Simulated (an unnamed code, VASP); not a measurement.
# SiSe2 in two plane-wave programs

One calculation is typed for both programs; each brings its own data sets. How far apart do they land? The cell is taken from a series of runs on this material, whose earlier steps may have relaxed, scaled, displaced or heated it; both programs get it as it stands.

Calculated with the unnamed code; plane waves, with VASP 6.6.1 beside it; PBE.

## (1) The structure

The cell holds 3 atoms: 1 Si and 2 Se. Its edges and angles: a = 3.436 Å, b = 3.410 Å, c = 30.460 Å, α = 90.0°, β = 90.0°, γ = 120.2°. Vacuum lies along c.

## (2) the unnamed code: zone-centre phonons, PBE

The unnamed code runs on its PAW soft_1 files.

Second derivatives magnify differences that forces hide, and they need a tight electronic threshold.

Input file input.yaml:

```yaml
crystal:
  lattice:
    - [3.4359137026, 0.0, 0.0]
    - [-1.7179568513, 2.9458326661, 0.0]
    - [0.0, 0.0, 30.46]
  atoms:
    - { symbol: Si, position: [0.3331297236, 0.6662594473, 0.3282994091] }
    - { symbol: Se, position: [0.6667684715, 0.333536943, 0.3806765279] }
    - { symbol: Se, position: [0.6667684715, 0.333536943, 0.2759222903] }
  periodic: [true, true, false]
kpoints:
  mp_grid: { grid: [15, 15, 1] }
hamiltonian:
  xc: pbe
  pseudopotentials: { kind: paw, paw: { folder: soft_1 } }
scf:
  occupations: { method: methfessel_paxton, width: 0.2 }
output:
  eigenvalues: true
phonons:
  method: dfpt
```

Started as:

```
dft run input.yaml --threads 4 --pin off --max-ram 16384MiB --backend cpu --events-out ev --progress --plain --runs-dir out
```

Numbers of over 12 decimals in the logs are rounded to 6 here.

What it wrote:

```text
Warning: crystal.symmetry: narrowed to the stabiliser of the run's FFT grids — unitary ops 4 → 2. A phonons.method: dfpt run fills in the rows of the dynamical matrix that it does not solve by its symmetry operations, which is exact only for operations that map its FFT grids onto themselves: filled in by any other, the frequencies could depend on the order in which like atoms are typed, or, by more than the grids' own error, on where the crystal sits among the grids' points. Excluded: 2 operations. The run can therefore solve more perturbations, solve them on more k-points, or both, and cost more. [rest of the remark cut]
Engine: dft, aarch64-unknown-linux-gnu
Pseudopotentials: kind: paw
Pseudopotential: Si, paw, valence charge 4, recommended cutoff 420 eV (normal), soft_1/Si.paw
Pseudopotential: Se, paw, valence charge 16, recommended cutoff 420 eV (normal), soft_1/Se.paw
Functional definition: PBE
  parameter kappa = 0.804
  parameter beta = 0.066725
  exchange = pbe_x(kappa = kappa, mu = beta*pi^2/3)
  correlation = pbe_c(beta = beta)
Crystal: 3 atoms, lattice volume = 308.305 Å³
Basis set: ecut = 420 eV, 6005 PW (Γ), exchange–correlation on 48×48×432 points (8 copies of the dense FFT grid, shifted against one another)
Bands: 22, of which v1, the nominal top of the filled ones, is band 18 counted from 1 (17 counted from 0)
Symmetry: 4 space group operations
k-points: 64 of 225 (irreducible under 2 space group operations, time reversal used)
Non-local potential: Si, projectors of the file, l = 0: 2, l = 1: 2, l = 2: 1
Non-local potential: Se, projectors of the file, l = 0: 2, l = 1: 2, l = 2: 3, l = 3: 1
PAW form: soft (Blöchl's): semilocal exchange-correlation on the pseudo side does not see the compensation charge
PAW one-centre angular grid: Si, 110 points (default); XC on 64 Gauss nodes
PAW one-centre angular grid: Se, 590 points (default); XC on 64 Gauss nodes
Initial density: superposition of atomic densities (neutral atoms: chi_scale 0, normalization atom)
Initial wavefunctions: pseudopotential atomic-orbital guess
Functional: x = pbe(κ = 0.804, μ = 0.219515), c = pbe(β = 0.066725)
iter 1 solved again at ethr=1.80e-3 eV; its pass at ethr=3.10e-3 eV (dr2=6.48e-1 eV) is discarded
SCF iter   1: F=—  HF=-11573.926014 eV  |F-HF|=—  |Δ(HF+E_count)|=         —  Δρ=1.41e-2  dr2=6.53e-1  ethr=1.80e-3  ⟨swp⟩=1.4  Hψ=11854  notcnv=0
preconditioner: auto → LDOS  [metal: Δε(μ)=0.048 eV  Ē_g=9.496 eV  σ=0.200 eV  W_gap=0.20  n_scr=18 (ndim 8)  ℏωp=8.5 eV  f_vac=0.762  D(μ)=1.24/eV (n_scr^D=8)  β→1.0]
SCF iter   2: F=—  HF=-11573.794480 eV  |F-HF|=—  |Δ(HF+E_count)|=   1.32e-1  S|Δr|=    0.00e0  Δρ=4.40e-3  dr2=1.13e-1  ethr=1.80e-3  ⟨swp⟩=3.3  Hψ=3059  notcnv=0
SCF iter   3: F=—  HF=-11573.770886 eV  |F-HF|=—  |Δ(HF+E_count)|=   2.36e-2  S|Δr|=    0.00e0  Δρ=1.67e-3  dr2=2.08e-2  ethr=3.15e-4  ⟨swp⟩=3.8  Hψ=3508  notcnv=0
SCF iter   4: F=—  HF=-11573.765131 eV  |F-HF|=—  |Δ(HF+E_count)|=   5.75e-3  S|Δr|=    0.00e0  Δρ=3.98e-4  dr2=1.02e-3  ethr=5.79e-5  ⟨swp⟩=3.1  Hψ=2438  notcnv=0
SCF iter   5: F=—  HF=-11573.764865 eV  |F-HF|=—  |Δ(HF+E_count)|=   2.66e-4  S|Δr|=    0.00e0  Δρ=8.26e-5  dr2=5.23e-5  ethr=2.82e-6  ⟨swp⟩=3.6  Hψ=3031  notcnv=0
SCF iter   6: F=—  HF=-11573.764863 eV  |F-HF|=—  |Δ(HF+E_count)|=   2.25e-6  S|Δr|=    0.00e0  Δρ=1.64e-5  dr2=1.16e-6  ethr=1.45e-7  ⟨swp⟩=3.7  Hψ=3025  notcnv=0
SCF iter   7: F=—  HF=-11573.764866 eV  |F-HF|=—  |Δ(HF+E_count)|=   3.16e-6  S|Δr|=    0.00e0  Δρ=3.40e-6  dr2=4.37e-8  ethr=3.22e-9  ⟨swp⟩=3.0  Hψ=3112  notcnv=0
SCF iter   8: F=—  HF=-11573.764866 eV  |F-HF|=—  |Δ(HF+E_count)|=   1.16e-7  S|Δr|=    0.00e0  Δρ=7.28e-7  dr2=1.82e-9  ethr=1.21e-10  ⟨swp⟩=3.1  Hψ=3087  notcnv=0
SCF iter   9: F=—  HF=-11573.764866 eV  |F-HF|=—  |Δ(HF+E_count)|=   1.51e-8  S|Δr|=    0.00e0  Δρ=1.78e-7  dr2=1.44e-10  ethr=5.06e-12  ⟨swp⟩=3.3  Hψ=2588  notcnv=0
SCF iter  10: F=-11573.764866 eV  HF=-11573.764866 eV  |F-HF|=1.51e-10  |Δ(HF+E_count)|=  9.55e-10  S|Δr|=    0.00e0  Δρ=3.04e-8  dr2=3.30e-12  ethr=1.00e-12  ⟨swp⟩=12.6  Hψ=11606  notcnv=0
SCF 1 converged in 10 iterations: F = -11573.764866 eV  dr2 = 3.30e-12
  greatest PAW one-centre occupation: 1.000 electrons in one spin orbital (limit 2), on the Se atom at site 1 (counted from 0), in its partial waves of l = 2
DFPT response loops at Γ: preconditioner auto → none (partly filled bands, converged f_vac=0.765); β = 0.50; Broyden in place of MSR1
SCF converged after 10 iterations
Stability not checked: this state was not tested for a lower state beside it, because cold or Methfessel-Paxton smearing, or corrected tetrahedra, fill the levels in a way that the test cannot read (fill_not_monotonic; see scf.lower_state_search)
Free energy (F): -11573.764866 eV
Harris-Foulkes:  -11573.764866 eV  (|F-HF|=1.51e-10)
Internal energy: -11573.761924 eV  (E = F + TS)
E sigma→0 (E₀):  -11573.764131 eV
Entropy (-TS):   -0.002942 eV (-0.981 meV/atom)
Fermi energy:    -5.178531 eV
Step filling:    the computed levels leave a gap of 0.0063 eV = 0.0 smearing widths at the electron count; against every level under it full and every level over it empty, smearing changes F+E_penalty+E_count by -1.705 meV and its σ→0 estimate by -0.970 meV
--- Per-component energies (eV) ---
  E_band       = -1237.427390
  E_kinetic    = 262.952620
  E_local      = -72603.226314  (includes V_loc(G=0)·N_el)
  E_nonlocal   = -687.505289
  E_hartree    = 36198.383164
  E_xc         = -226.580490
  E_vxc        = -228.478432  (∫ρ·V_xc dr)
  E_paw        = -4771.342776  (= ΣΔE_a)
  E_vpaw       = -377.935652  (= ΣTr[D̂ρ^β])
  E_aug_tail   = -0.000740  (compensation charges beyond the density's cutoff)
  E_ewald      = 30253.557902
  E_smearing   = -0.002942  (= −TS)
  E_closure    = -0.000000  (closes the sum)
  Σ components = -11573.764866   (vs F -11573.764866, Δ=0.00e0)
--- Band table (eV; the first three rows and the last of 64) ---
  k-point 0: bands = [... 14 lower, -6.1531, -6.0752, -4.7699, -4.7033, -3.9590, -1.6983 (-1.6983°), -1.5867, -1.0340]
  k-point 1: bands = [... 14 lower, -6.7043, -6.2903, -5.1380, -4.8535, -3.5715, -1.7487 (-1.7487°), -1.5271, -0.7841]
  k-point 2: bands = [... 14 lower, -7.6845, -6.6284, -6.0634, -5.0751, -3.3150, -1.9167, -1.1246, -0.3819]
  k-point 63: bands = [... 14 lower, -9.8539, -9.5895, -7.4988, -6.1338, -4.2649, -2.3084, -0.3795, 0.0665]
  ° read free of the cell's end (the report's vacuum.weakly_bound_levels)
--- Phonons (Γ-DFPT): 9 representative perturbations + reference, on 64 of 225 k-points (Σ response iterations 34) ---
  ASR residual: 2.176e-5 → 0.000e0 eV/Å²; symmetrization residual: 1.846e-6 eV/Å²
  The last average, over the group as it would stand without the narrowing to the FFT grids, took up to 2.569e-6 eV/Å² of the zone centre's force constants
  ASR residual per site (eV/Å²): 2.18e-5 9.01e-6 8.63e-6
  Γ frequencies (cm⁻¹): -104.04 -102.44 0.00 0.00 0.00 203.08 207.98 213.03 354.38
  non-analytic LO–TO correction: not included (Born effective charges unavailable; polar crystals: no LO–TO splitting at Γ)
```

Wall time 1.9 min (4 threads of Arm Neoverse V1, shared host); peak memory 1.7 GiB.

Reading the cycles: dr2 is the Hartree energy of the density residual (eV), the measure of convergence; HF is the Harris–Foulkes estimate of the energy, which meets the free energy F at convergence.

(Part 1 of 2 ends here.)

[Lines on the potential files, build, host, timing and source positions are cut from VASP's logs without a mark.]

[Logs are printed without paths, hosts, clocks, repeated set-up lines and the standing remarks that a program may print on its own settings, such as how far it seeks lower states.]

[Hosts, paths, dates, database ids (printed as entryN), source tags and the programs' standing remarks are cut or masked in the printed files.]

[VASP runs that did not converge can be left out without a line of their own.]
